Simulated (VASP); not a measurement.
Output of a VASP run:

### OSZICAR
```
...
DAV:   7    -0.142642301266E+02   -0.88403E-07   -0.13847E-06   590   0.102E-02
   6 F= -.14264230E+02 E0= -.14264230E+02  d E =-.280225E-03
       N       E                     dE             d eps       ncg     rms          rms(c)
DAV:   1    -0.142726818056E+02   -0.84518E-02   -0.36086E-01  1008   0.729E+00    0.525E-01
DAV:   2    -0.142665990364E+02    0.60828E-02   -0.23233E-02  1011   0.217E+00    0.272E-01
DAV:   3    -0.142645653593E+02    0.20337E-02   -0.47559E-03   996   0.104E+00    0.102E-01
DAV:   4    -0.142644383091E+02    0.12705E-03   -0.49192E-04  1216   0.224E-01    0.438E-02
DAV:   5    -0.142644228005E+02    0.15509E-04   -0.34613E-05  1187   0.673E-02    0.174E-02
DAV:   6    -0.142644235002E+02   -0.69970E-06   -0.74874E-06  1025   0.297E-02
   7 F= -.14264424E+02 E0= -.14264424E+02  d E =-.473599E-03
       N       E                     dE             d eps       ncg     rms          rms(c)
DAV:   1    -0.142644685154E+02   -0.45715E-04   -0.12929E-03   839   0.309E-01    0.268E-02
DAV:   2    -0.142644628979E+02    0.56175E-05   -0.79747E-05   865   0.971E-02    0.125E-02
DAV:   3    -0.142644593286E+02    0.35693E-05   -0.62366E-06   993   0.367E-02    0.620E-03
DAV:   4    -0.142644582578E+02    0.10708E-05   -0.19781E-06   643   0.194E-02    0.179E-03
DAV:   5    -0.142644580727E+02    0.18515E-06   -0.49825E-07   427   0.706E-03
   8 F= -.14264458E+02 E0= -.14264458E+02  d E =-.345725E-04
       N       E                     dE             d eps       ncg     rms          rms(c)
DAV:   1    -0.142646530375E+02   -0.19478E-03   -0.11470E-02   838   0.929E-01    0.760E-02
DAV:   2    -0.142645953690E+02    0.57669E-04   -0.71999E-04   851   0.293E-01    0.381E-02
DAV:   3    -0.142645628649E+02    0.32504E-04   -0.56165E-05   999   0.110E-01    0.194E-02
DAV:   4    -0.142645547115E+02    0.81535E-05   -0.21210E-05  1218   0.583E-02    0.657E-03
DAV:   5    -0.142645540189E+02    0.69258E-06   -0.27007E-06   653   0.143E-02
   9 F= -.14264554E+02 E0= -.14264554E+02  d E =-.130519E-03
       N       E                     dE             d eps       ncg     rms          rms(c)
DAV:   1    -0.142651140917E+02   -0.55938E-03   -0.45809E-02   839   0.186E+00    0.152E-01
DAV:   2    -0.142648817508E+02    0.23234E-03   -0.28770E-03   851   0.582E-01    0.765E-02
DAV:   3    -0.142647521539E+02    0.12960E-03   -0.22062E-04   999   0.217E-01    0.393E-02
DAV:   4    -0.142647202487E+02    0.31905E-04   -0.86488E-05  1205   0.118E-01    0.129E-02
DAV:   5    -0.142647186876E+02    0.15611E-05   -0.11799E-05  1028   0.289E-02    0.617E-03
DAV:   6    -0.142647183081E+02    0.37948E-06   -0.52139E-07   455   0.833E-03
  10 F= -.14264718E+02 E0= -.14264718E+02  d E =-.294808E-03
       N       E                     dE             d eps       ncg     rms          rms(c)
DAV:   1    -0.142664973546E+02   -0.17787E-02   -0.18318E-01   839   0.372E+00    0.305E-01
DAV:   2    -0.142655723478E+02    0.92501E-03   -0.11510E-02   850   0.115E+00    0.154E-01
DAV:   3    -0.142650567979E+02    0.51555E-03   -0.86807E-04   998   0.426E-01    0.794E-02
DAV:   4    -0.142649283879E+02    0.12841E-03   -0.35502E-04  1206   0.239E-01    0.254E-02
DAV:   5    -0.142649243320E+02    0.40559E-05   -0.47672E-05  1054   0.582E-02    0.121E-02
DAV:   6    -0.142649234523E+02    0.87966E-06   -0.24422E-06   878   0.165E-02
  11 F= -.14264923E+02 E0= -.14264923E+02  d E =-.499952E-03
```

File OUTCAR:
```
------------------------ aborting loop because EDIFF is reached ----------------------------------------
  FORCE on cell =-STRESS in cart. coord.  units (eV):
  Direction    XX          YY          ZZ          XY          YZ          ZX
  --------------------------------------------------------------------------------------
  Total       -0.0516001     -0.0516001     -0.0502653      0.0000000      0.0000000      0.0000000
  in kB       -1.1884579     -1.1884581     -1.1577130      0.0000000      0.0000000      0.0000000
  external PRESSURE =      -1.1782097 kB  Pullay stress =       0.0000000 kB
  volume of cell :       69.56
      direct lattice vectors                 reciprocal lattice vectors
     1.826781901 -3.164079343  0.000000000     0.273705361 -0.158023850  0.000000000
     1.826781901  3.164079343 -0.000000000     0.273705361  0.158023850 -0.000000000
     0.000000000  0.000000000  6.017465130     0.000000000  0.000000000  0.166182932
  FREE ENERGIE OF THE ION-ELECTRON SYSTEM (eV)
  ---------------------------------------------------
  free  energy   TOTEN  =       -14.2649234523 eV

  energy  without entropy=      -14.2649234523  energy(sigma->0) =      -14.26492345

 reached required accuracy - stopping structural energy minimisation
```
(Selected blocks of OUTCAR.)

### POSCAR
```
SnS2
1
    1.8298625380    -3.1694151650     0.0000000000
    1.8298625380     3.1694151650    -0.0000000000
    0.0000000000    -0.0000000000     5.9077691454
Sn S
1 2
Direct
  1.0000000000   0.0000000000   0.0000000000
  0.3333330000   0.6666670000   0.2487029591
  0.6666670000   0.3333330000   0.7512970409
```

Reconstruct the remaining input files.

One answer among several that fit: the input of the run itself, PBEsol GGA, plane waves, VASP's PBE PAW potentials (set 64).

### INCAR
```
# general
SYSTEM   =  SnS2
PREC     =  Accurate
ENCUT    =  400
LREAL    =  .FALSE.
LASPH    =  .TRUE.

# electronic loop
EDIFF    =  1E-6
NELM     =  100
ALGO     =  Normal
LMAXMIX  =  4

# smearing
ISMEAR   =  0
SIGMA    =  0.05

# functional
GGA      =  PS

# ions
IBRION   =  2
NSW      =  60
ISIF     =  3
EDIFFG   =  -0.02

# output
LWAVE    =  .FALSE.
LCHARG   =  .FALSE.
```

File KPOINTS:
```
Automatic mesh
0
Gamma
6 6 4
0 0 0
```

POTCAR, in this order: Sn_d S (PBE.64 set). Program: vasp_std.

Without a dispersion term in the relaxation, distances and binding between the weakly bound layers, chains or molecules are unreliable, and so is what depends on them.

The compound is SnS2 in the 1T layered structure. This run relaxes it. Symmetry was kept, so distortions that lower it aren't found. The start is the result of an earlier pass.
